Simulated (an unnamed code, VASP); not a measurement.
# Au (Au wire along [100], 7 atoms a period): VASP beside the unnamed code, part 2 of 2

One calculation is typed for both programs; each brings its own data sets. How far apart do they land? Of the first pair: The structure shown is the start of the unnamed-code relaxation below; VASP solves that cell, so the two are compared at the walk's first step.

VASP 6.6.1 and the unnamed code.

So far: The structure; the unnamed code: relaxation, PBE; VASP: single point, PBE, start cell, pair 1.

## 3. VASP: single point, PBE, start cell, pair 1 (continued)

Level of this step: PBE; plane waves and PAW (Au) (VASP).

Numbers of over 12 decimals in the logs are rounded to 6 here.

From OUTCAR (step 3):

```text
ion  position               nearest neighbor table
   1  0.310  0.690  0.000-   4 2.94   6 2.94   4 2.94   6 2.94   2 2.94
   2  0.500  0.500  0.000-   4 2.94   5 2.94   6 2.94   7 2.94   4 2.94   5 2.94   6 2.94   7 2.94
                             1 2.94   3 2.94
   3  0.690  0.690  0.000-   6 2.94   7 2.94   6 2.94   7 2.94   2 2.94
   4  0.310  0.500  0.500-   1 2.94   2 2.94   1 2.94   2 2.94   5 2.94   6 2.94
   5  0.500  0.310  0.500-   2 2.94   2 2.94   7 2.94   4 2.94
   6  0.500  0.690  0.500-   1 2.94   2 2.94   3 2.94   1 2.94   2 2.94   3 2.94   7 2.94   4 2.94

  LATTYP: Found a simple tetragonal cell.
 ALAT       =    10.9600000000
 C/A-ratio  =     0.3795620438

 Subroutine GETGRP returns: Found  4 space group operations
 (whereof  4 operations were pure point group operations)

The static configuration has the point symmetry C_2v.

 Found     11 irreducible k-points:

   k-points           NKPTS =     11   k-points in BZ     NKDIM =     11   number of bands    NBANDS=     47

   dimension x,y,z NGX =    72 NGY =   72 NGZ =   28
   dimension x,y,z NGXF=   144 NGYF=  144 NGZF=   56

   ENCUT  =  400.0 eV  29.40 Ry    5.42 a.u.  17.87 17.87  6.78*2*pi/ulx,y,z

   NELECT =      77.0000    total number of electrons

 k-points in reciprocal lattice and weights: Automatic mesh
   0.00000000  0.00000000  0.00000000       0.050
   0.00000000  0.00000000  0.05000000       0.100
   0.00000000  0.00000000  0.10000000       0.100
   0.00000000  0.00000000  0.15000000       0.100
   0.00000000  0.00000000  0.20000000       0.100
   0.00000000  0.00000000  0.25000000       0.100
   0.00000000  0.00000000  0.30000000       0.100
   0.00000000  0.00000000  0.35000000       0.100
   0.00000000  0.00000000  0.40000000       0.100
   0.00000000  0.00000000  0.45000000       0.100
   0.00000000  0.00000000  0.50000000       0.050

 average (electrostatic) potential at core
       1 -73.9404       2 -74.4349       3 -73.9404       4 -73.9934       5 -73.7313
       6 -74.2217       7 -73.9934

 E-fermi :  -1.3651

 k-point     1 :       0.0000    0.0000    0.0000
  band No.  band energies     occupation
    ...
     35      -3.1666      2.00000
     36      -3.1204      2.00000
     37      -3.0228      2.00000
     38      -2.8566      2.00000
     39      -1.4721      1.78931
     40      -1.2476      0.17416
     41      -1.0377      0.00286
     42       1.2300      0.00000
     43       1.6883      0.00000
     44       1.8808      0.00000
    ...

 k-point     2 :       0.0000    0.0000    0.0500
  band No.  band energies     occupation
    ...
     35      -3.1648      2.00000
     36      -3.1283      2.00000
     37      -3.0227      2.00000
     38      -2.8684      2.00000
     39      -1.4362      1.61108
     40      -1.2276      0.12020
     41      -1.0148      0.00181
     42       1.2074      0.00000
     43       1.7335      0.00000
     44       1.9170      0.00000
    ...

 k-point     3 :       0.0000    0.0000    0.1000
  band No.  band energies     occupation
    ...
     35      -3.1624      2.00000
     36      -3.1533      2.00000
     37      -3.0124      2.00000
     38      -2.8986      2.00000
     39      -1.3338      0.69630
     40      -1.1679      0.03801
     41      -0.9469      0.00047
     42       1.0937      0.00000
     43       1.8645      0.00000
     44       2.0222      0.00000
    ...

  Total       -6.4911212     -6.5937848     -7.7508072      0.0000000      0.0000000      0.0000000
  in kB      -20.8120980    -21.1412623    -24.8509548      0.0000000      0.0000000      0.0000000
  external PRESSURE =     -22.2681050 kB  Pullay stress =       0.0000000 kB

  energy-cutoff  :      400.00
  volume of cell :      499.71
      direct lattice vectors                 reciprocal lattice vectors
    10.960000000  0.000000000  0.000000000     0.091240876  0.000000000  0.000000000
     0.000000000 10.960000000  0.000000000     0.000000000  0.091240876  0.000000000
     0.000000000  0.000000000  4.160000000     0.000000000  0.000000000  0.240384615

 POSITION                                       TOTAL-FORCE (eV/Angst)
 -----------------------------------------------------------------------------------
      3.40000      7.56000      0.00000         0.810170     -0.954512      0.000000
      5.48000      5.48000      0.00000        -0.000000     -0.442420      0.000000
      7.56000      7.56000      0.00000        -0.810170     -0.954512      0.000000
      3.40000      5.48000      2.08000         0.745615      0.656697      0.000000
      5.48000      3.40000      2.08000        -0.000000      1.159801      0.000000
      5.48000      7.56000      2.08000        -0.000000     -0.121750      0.000000
      7.56000      5.48000      2.08000        -0.745615      0.656697      0.000000
 -----------------------------------------------------------------------------------
    total drift:                                0.000000      0.000514     -0.000001

  FREE ENERGIE OF THE ION-ELECTRON SYSTEM (eV)
  ---------------------------------------------------
  free  energy   TOTEN  =       -16.4024257374 eV

  energy  without entropy=      -16.3691257795  energy(sigma->0) =      -16.38577576

 total charge
# of ion       s       p       d       tot
------------------------------------------
    1        0.525   0.123   8.854   9.503
    2        0.484   0.254   8.785   9.523
    3        0.525   0.123   8.854   9.503
    4        0.507   0.150   8.851   9.508
    5        0.559   0.085   8.870   9.514
    6        0.532   0.202   8.788   9.522
    7        0.507   0.150   8.851   9.508
--------------------------------------------------
tot          3.641   1.087  61.854  66.581

[... 3 further parts left out ...]
```

This run has no spin polarisation. Its electron count is odd, so without a moment it is a metal by construction.

## 4. Comparison

Known differences besides the potentials themselves: the data sets hold 133 valence electrons in the unnamed code (on its default PAW (the set named soft_2) files) and 77 in VASP; the cutoff is 420 eV in the unnamed code and 400 eV in VASP. Total energies have different zeros and are not compared.

Forces (eV/Å; atoms numbered as in POSCAR):

```tsv
atom	unnamed code x, y, z	VASP x, y, z
Au1	0.808, -0.952, 0.000	0.810, -0.955, 0.000
Au2	0.000, -0.446, 0.000	0.000, -0.442, 0.000
Au3	-0.808, -0.952, 0.000	-0.810, -0.955, 0.000
Au4	0.741, 0.655, 0.000	0.746, 0.657, 0.000
Au5	0.000, 1.156, 0.000	0.000, 1.160, 0.000
Au6	0.000, -0.117, 0.000	0.000, -0.122, 0.000
Au7	-0.741, 0.655, 0.000	-0.746, 0.657, 0.000
```

The forces differ by 2.3 meV/Å r.m.s., which is 0.4 % of the r.m.s. force of 0.563 eV/Å (both taken over all components).

## 5. The unnamed code: relaxation, PBE

This run makes the geometry at which the two programs are then compared. The cell compared in this pair holds 536.54 Å³, against 499.71 Å³ for the pair before.

The structure compared here is the end of the unnamed-code relaxation.

This is the run of step 2 again, met here at its other cell.

## 6. VASP: single point, PBE, cell relaxed in part, pair 2

The same cell, functional, mesh and smearing now go to VASP, with its own data sets.

Input file INCAR:

```
SYSTEM = Au
PREC = Accurate
ENCUT = 500
EDIFF = 1E-06
NELM = 120
ISMEAR = -1
SIGMA = 0.05
LREAL = .FALSE.
ALGO = Normal
GGA = PE
NBANDS = 47
LASPH = .TRUE.
LORBIT = 11
LWAVE = .FALSE.
LCHARG = .FALSE.
ISIF = 2
GGA_COMPAT = .FALSE.
KPAR = 2
```

Input file POSCAR:

```
Au
1.0
   10.9600000000      0.0000000000      0.0000000000
    0.0000000000     10.9600000000      0.0000000000
    0.0000000000      0.0000000000      4.4666465026
Au
7
Direct
    0.3620512813      0.6710258844      0.0000000000
    0.5000000000      0.4409872580      0.0000000000
    0.6379487187      0.6710258844      0.0000000000
    0.3612022668      0.5246515991      0.5000000000
    0.5000000000      0.3050810846      0.5000000000
    0.5000000000      0.7421387344      0.5000000000
    0.6387977332      0.5246515991      0.5000000000
```

Input file KPOINTS:

```
Automatic mesh
0
Gamma
1 1 20
0 0 0
```

PAW data sets: Au (PBE family, release 64).

The run is started by

```bash
$ mpirun -np 2 vasp_std
```

The log of the run:

```text
[... set-up lines as in an earlier step ...]
 entering main loop
       N       E                     dE             d eps       ncg     rms          rms(c)
DAV:   1     0.504644016325E+03    0.50464E+03   -0.28919E+04  1034   0.125E+03
DAV:   2     0.250608850469E+02   -0.47958E+03   -0.44160E+03  1324   0.235E+02
DAV:   3    -0.177156054837E+02   -0.42776E+02   -0.40756E+02  1227   0.672E+01
DAV:   4    -0.186197666684E+02   -0.90416E+00   -0.90083E+00  1142   0.102E+01
[...]
DAV:  17    -0.174353717414E+02   -0.16008E-04   -0.14860E-06   783   0.291E-03    0.565E-04
DAV:  18    -0.174353741334E+02   -0.23920E-05   -0.23888E-07   756   0.160E-03    0.383E-04
DAV:  19    -0.174353746119E+02   -0.47850E-06   -0.62887E-08   685   0.762E-04
   1 F= -.17435375E+02 E0= -.17423690E+02  d E =-.233687E-01
```

Parts of OUTCAR (step 6):

```text
  Total        0.0253587     -0.0595177     -0.1443457      0.0000000      0.0000000      0.0000000
  in kB        0.0757243     -0.1777272     -0.4310342      0.0000000      0.0000000      0.0000000
  external PRESSURE =      -0.1776791 kB  Pullay stress =       0.0000000 kB

 POSITION                                       TOTAL-FORCE (eV/Angst)
 -----------------------------------------------------------------------------------
      3.96808      7.35444      0.00000        -0.002646     -0.007339      0.000000
      5.48000      4.83322      0.00000         0.000000      0.003290      0.000000
      6.99192      7.35444      0.00000         0.002646     -0.007339      0.000000
      3.95878      5.75018      2.23332         0.001244      0.002142      0.000000
      5.48000      3.34369      2.23332         0.000000      0.012138      0.000000
      5.48000      8.13384      2.23332         0.000000     -0.005035      0.000000
      7.00122      5.75018      2.23332        -0.001244      0.002142      0.000000
 -----------------------------------------------------------------------------------
    total drift:                               -0.000000     -0.000120      0.000000

  FREE ENERGIE OF THE ION-ELECTRON SYSTEM (eV)
  ---------------------------------------------------
  free  energy   TOTEN  =       -17.4353746119 eV

  energy  without entropy=      -17.4120058797  energy(sigma->0) =      -17.42369025

[... 1 part as in an earlier step ...]

[... 2 further parts left out ...]
[key lines of the parts left out:]
E-fermi :  -1.8437
```

## 7. Comparison

What differs besides the data sets and the points named for the pairs above, as far as they apply: the data sets hold 133 valence electrons in the unnamed code (on its default PAW (the set named soft_2) files) and 77 in VASP; the cutoff is 420 eV in the unnamed code and 500 eV in VASP; the unnamed code's pressure holds a Pulay correction, VASP's none. Total energies have different zeros and are not compared.

The two programs side by side:

```tsv
quantity	unnamed code	VASP	difference
pressure (GPa)	0.03	-0.02	+0.05
```

The largest component of a force difference here is 11 meV/Å.

## 8. Outcome

| Item | Value |
| --- | --- |
| r.m.s. force difference (single point, PBE, start cell, pair 1) | 0.41 % of the r.m.s. force |
| difference in pressure (single point, PBE, cell relaxed in part, pair 2) | 0.046 GPa |

The r.m.s. force difference is 0.41 % of the r.m.s. force (single point, PBE, start cell, pair 1), within the 3 % picked in this series as the mark of a large difference. The data sets hold unlike numbers of valence electrons (133 in the unnamed code and 77 in VASP), so part of the differences may come from the potentials. Such differences can come from data sets, numerical settings and the points named under the comparisons, not from the functional's error against experiment.

[Lines on the potential files, build, host, timing and source positions are cut from VASP's logs without a mark.]

[Logs are printed without paths, hosts, clocks, repeated set-up lines and the standing remarks that a program may print on its own settings, such as how far it seeks lower states.]

[Hosts, paths, dates, database ids (printed as entryN), source tags and the programs' standing remarks are cut or masked in the printed files.]

[VASP runs that did not converge can be left out without a line of their own.]
